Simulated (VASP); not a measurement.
Given:

```
SrTe
1.0
    0.00000     3.39660     3.39660
    3.39660     0.00000     3.39660
    3.39660     3.39660     0.00000
Sr Te
1 1
Direct
  0.98970   0.01030   0.02503
  0.50000   0.50000   0.50000
```

All values below come from PBE GGA, VASP's PBE PAW potentials (set 64) (plane waves; VASP). Numerical set-up: 400 eV cut-off, 5×5×5 Γ-centred mesh, Gaussian smearing of 0.050 eV, potentials Sr_sv Te.

### Question
The ions are relaxed. Predict the relaxed structure.

### Answer

```
SrTe
1.0
    0.00000     3.39660     3.39660
    3.39660     0.00000     3.39660
    3.39660     3.39660     0.00000
Sr Te
1 1
Cartesian
  0.05998   3.42284   3.39660
  3.45662   3.42036   3.39660
```
Space group Fm-3m (225), at a tolerance of 0.03 Å.

### Question
How much energy does the relaxation gain?

### Answer
The energy (σ→0) changes by -8.6 meV/atom, in 4 ionic steps.

```json
[
 {"step": "1", "E(σ→0) (eV)": "-8.2402", "max force (eV/Å)": "0.270", "pressure (GPa)": "-0.78", "volume (Å³)": "78.37"},
 {"step": "2", "E(σ→0) (eV)": "-8.2464", "max force (eV/Å)": "0.213", "pressure (GPa)": "-0.83", "volume (Å³)": "78.37"},
 {"step": "3", "E(σ→0) (eV)": "-8.2568", "max force (eV/Å)": "0.052", "pressure (GPa)": "-0.92", "volume (Å³)": "78.37"},
 {"step": "4", "E(σ→0) (eV)": "-8.2574", "max force (eV/Å)": "0.005", "pressure (GPa)": "-0.93", "volume (Å³)": "78.37"}
]
```

The compound is SrTe in the rock salt structure. In the starting cell atoms are displaced from their ideal sites. This run relaxes the ions in a fixed cell. Symmetry was kept, so distortions that lower it aren't found.
